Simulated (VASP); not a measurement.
Calculation: PBE GGA, VASP's PBE PAW potentials (set 64) (plane waves; VASP 6.6.1).

VASP ran on this input.

POSCAR:
```
CdI2
1
    4.2592720000     0.0000000000     0.0000000000
   -2.1296360000     3.6886380000     0.0000000000
    0.0000000000     0.0000000000    43.0670140000
Cd I
6 12
Direct
  0.3333330000   0.6666670000   0.2500000000
  0.6666670000   0.3333330000   0.7500000000
  0.0000000000   0.0000000000   0.4167000000
  0.0000000000   0.0000000000   0.5833000000
  0.0000000000   0.0000000000   0.0834000000
  0.0000000000   0.0000000000   0.9166000000
  0.6666670000   0.3333330000   0.3771000000
  0.3333330000   0.6666670000   0.6229000000
  0.3333330000   0.6666670000   0.1231000000
  0.6666670000   0.3333330000   0.8769000000
  0.3333330000   0.6666670000   0.9564000000
  0.6666670000   0.3333330000   0.0436000000
  0.6666670000   0.3333330000   0.5437000000
  0.3333330000   0.6666670000   0.4563000000
  0.3333330000   0.6666670000   0.7897000000
  0.6666670000   0.3333330000   0.2103000000
  0.0000000000   0.0000000000   0.7104000000
  0.0000000000   0.0000000000   0.2896000000
```

### INCAR
```
SYSTEM=CdI2
PREC=Accurate; ENCUT=300; LREAL=Auto
LASPH=T
EDIFF=1E-6; NELM=100; ALGO=Normal
LMAXMIX=4
ISMEAR=-1; SIGMA=0.05
GGA=PE
ISIF=2
LWAVE=F; LCHARG=F
```

### KPOINTS
```
Automatic mesh
0
Gamma
5 5 1
0 0 0
```

POTCAR, in this order: Cd I (PBE.64 set). Program: vasp_std.

The run wrote:

### OUTCAR
```
 ion  position               nearest neighbor table
   1  0.333  0.667  0.250-  18 2.99  18 2.99  18 2.99  16 3.00  16 3.00  16 3.00
   2  0.667  0.333  0.750-  17 2.99  17 2.99  17 2.99  15 3.00  15 3.00  15 3.00
   3  0.000  0.000  0.417-   7 2.99  14 2.99   7 2.99  14 2.99   7 2.99  14 2.99
   4  0.000  0.000  0.583-   8 2.99  13 2.99  13 2.99   8 2.99  13 2.99   8 2.99
   5  0.000  0.000  0.083-   9 3.00   9 3.00   9 3.00  12 3.00  12 3.00  12 3.00
   6  0.000  0.000  0.917-  10 3.00  10 3.00  10 3.00  11 3.00  11 3.00  11 3.00
   7  0.667  0.333  0.377-   3 2.99   3 2.99   3 2.99
   8  0.333  0.667  0.623-   4 2.99   4 2.99   4 2.99
   9  0.333  0.667  0.123-   5 3.00   5 3.00   5 3.00
  10  0.667  0.333  0.877-   6 3.00   6 3.00   6 3.00
  11  0.333  0.667  0.956-   6 3.00   6 3.00   6 3.00
  12  0.667  0.333  0.044-   5 3.00   5 3.00   5 3.00
  13  0.667  0.333  0.544-   4 2.99   4 2.99   4 2.99
  14  0.333  0.667  0.456-   3 2.99   3 2.99   3 2.99
  15  0.333  0.667  0.790-   2 3.00   2 3.00   2 3.00
  16  0.667  0.333  0.210-   1 3.00   1 3.00   1 3.00
  17  0.000  0.000  0.710-   2 2.99   2 2.99   2 2.99
  18  0.000  0.000  0.290-   1 2.99   1 2.99   1 2.99
  LATTYP: Found a hexagonal cell.
 ALAT       =     4.2592720000
 C/A-ratio  =    10.1113556495
 Subroutine PRICEL returns:
 Original cell was already a primitive cell.
 Subroutine GETGRP returns: Found 12 space group operations
The static configuration has the point symmetry D_3d.
The dynamic configuration has the point symmetry D_3d.
 Subroutine INISYM returns: Found 12 space group operations
 Subroutine IBZKPT returns following result:
 Found      5 irreducible k-points:

 Following reciprocal coordinates:
            Coordinates               Weight
  0.000000  0.000000  0.000000      1.000000
  0.200000  0.000000  0.000000      6.000000
  0.400000  0.000000  0.000000      6.000000
  0.200000  0.200000  0.000000      6.000000
  0.400000  0.200000  0.000000      6.000000
   k-points           NKPTS =      5   k-points in BZ     NKDIM =      5   number of bands    NBANDS=     93
   number of dos      NEDOS =    301   number of ions     NIONS =     18
   total plane-waves  NPLWV = 144000
   dimension x,y,z NGX =    24 NGY =   24 NGZ =  250
   dimension x,y,z NGXF=    48 NGYF=   48 NGZF=  500
   ions per type =               6  12
   PREC   = accura    normal or accurate (medium, high low for compatibility)
   ISTART =      0    job   : 0-new  1-cont  2-samecut
   ICHARG =      2    charge: 1-file 2-atom 10-const
   ISPIN  =      1    spin polarized calculation?
   LNONCOLLINEAR =      F non collinear calculations
   LSORBIT =      F    spin-orbit coupling
   INIWAV =      1    electr: 0-lowe 1-rand  2-diag
   ENCUT  =  300.0 eV  22.05 Ry    4.70 a.u.   6.02  6.02 60.82*2*pi/ulx,y,z
   NELM   =    100;   NELMIN=  2; NELMDL= -5     # of ELM steps
   EDIFF  = 0.1E-05   stopping-criterion for ELM
   LREAL  =      T    real-space projection
   NLSPLINE    = F    spline interpolate recip. space projectors
   LMAXMIX     =    4 max onsite mixed and CHGCAR
   VOSKOWN=      0    Vosko Wilk Nusair interpolation
   EDIFFG = 0.1E-04   stopping-criterion for IOM
   NSW    =      0    number of steps for IOM
   NBLOCK =      1;   KBLOCK =      1    inner block; outer block
   IBRION =     -1    ionic relax: 0-MD 1-quasi-New 2-CG
   NFREE  =      0    steps in history (QN), initial steepest desc. (CG)
   ISIF   =      2    stress and relaxation
   ISYM   =      2    0-nonsym 1-usesym 2-fastsym
   TEIN   =    0.0    initial temperature
   TEBEG  =    0.0;   TEEND  =   0.0 temperature during run
   SMASS  =  -3.00    Nose mass-parameter (am)
   PSTRESS=    0.0 pullay stress
   NELECT =     156.0000    total number of electrons
   EFERMI =   0.00;   METHOD = LEGACY
   ISMEAR =    -1;   SIGMA  =   0.05  broadening in eV -4-tet -1-fermi 0-gaus
   IALGO  =     38    algorithm
   LDIAG  =      T    sub-space diagonalisation (order eigenvalues)
   IMIX   =      4    mixing-type and parameters
...
```

OSZICAR:
```
       N       E                     dE             d eps       ncg     rms          rms(c)
DAV:   1     0.836014704811E+03    0.83601E+03   -0.49730E+04   954   0.924E+02
DAV:   2     0.259256561082E+02   -0.81009E+03   -0.78814E+03  1133   0.246E+02
DAV:   3    -0.336900097870E+02   -0.59616E+02   -0.59206E+02  1020   0.670E+01
DAV:   4    -0.351057351199E+02   -0.14157E+01   -0.14143E+01  1127   0.103E+01
DAV:   5    -0.351238777094E+02   -0.18143E-01   -0.18139E-01  1060   0.133E+00    0.164E+01
DAV:   6    -0.332347433898E+02    0.18891E+01   -0.37073E+00   973   0.914E+00    0.140E+01
DAV:   7    -0.331910673923E+02    0.43676E-01   -0.29289E+00   978   0.499E+00    0.197E+00
DAV:   8    -0.330699948746E+02    0.12107E+00   -0.61855E-01   965   0.354E+00    0.223E+00
DAV:   9    -0.330695923180E+02    0.40256E-03   -0.41064E-02  1060   0.591E-01    0.101E+00
DAV:  10    -0.330687911797E+02    0.80114E-03   -0.42794E-03  1028   0.172E-01    0.293E-01
DAV:  11    -0.330685855324E+02    0.20565E-03   -0.78356E-04  1052   0.955E-02    0.751E-02
DAV:  12    -0.330686281554E+02   -0.42623E-04   -0.16977E-04  1044   0.428E-02    0.535E-02
DAV:  13    -0.330686306691E+02   -0.25137E-05   -0.85539E-06   964   0.982E-03    0.325E-02
DAV:  14    -0.330686305087E+02    0.16038E-06   -0.14577E-06   644   0.483E-03
   1 F= -.33068631E+02 E0= -.33068631E+02  d E =-.116886E-09
```

### OUTCAR
```
------------------------ aborting loop because EDIFF is reached ----------------------------------------
  FORCE on cell =-STRESS in cart. coord.  units (eV):
  Direction    XX          YY          ZZ          XY          YZ          ZX
  --------------------------------------------------------------------------------------
  Total        6.4611064      6.4611073      5.5784478      0.0000000      0.0000000      0.0000000
  in kB       15.2992909     15.2992930     13.2092385      0.0000000      0.0000000      0.0000000
  external PRESSURE =      14.6026075 kB  Pullay stress =       0.0000000 kB
  volume of cell :      676.62
      direct lattice vectors                 reciprocal lattice vectors
     4.259272000  0.000000000  0.000000000     0.234781906  0.135551388  0.000000000
    -2.129636000  3.688638000  0.000000000     0.000000000  0.271102776  0.000000000
     0.000000000  0.000000000 43.067014000     0.000000000  0.000000000  0.023219627
  FREE ENERGIE OF THE ION-ELECTRON SYSTEM (eV)
  ---------------------------------------------------
  free  energy   TOTEN  =       -33.0686305087 eV

  energy  without entropy=      -33.0686305086  energy(sigma->0) =      -33.06863051
```
(Selected blocks of OUTCAR.)

At this cut-off the stress carries a Pulay error, which pulls relaxed volumes low.

The structure comes from a computed database's CdI2 entry; how it stands against other phases isn't given here. The cell was not relaxed at this level.
